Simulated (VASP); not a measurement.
Consider the following.

```xyz
2
Lattice="0.0000 2.7518 2.7931 2.7931 0.0000 2.7931 2.7931 2.7518 0.0000" Properties=species:S:1:pos:R:3 pbc="T T T"
Mg     0.0000     0.0000     0.0000
Se     2.7931     2.7518     2.7931
```

Computed with PBE GGA, VASP's PBE PAW potentials (set 64) (plane waves; VASP). Numerical set-up: 480 eV cut-off, 8×8×8 Γ-centred mesh, Gaussian smearing of 0.050 eV, potentials Mg Se.

Problem. Give the stress tensor in GPa (positive for a compressed cell).

Solution. 
```
-2.01   0.00   0.00
 0.00  -0.97   0.00
 0.00   0.00  -2.01
```
The pressure is its mean diagonal, -1.66 GPa.

The compound is MgSe in the rock salt structure. This cell was strained or had an atom moved on purpose.
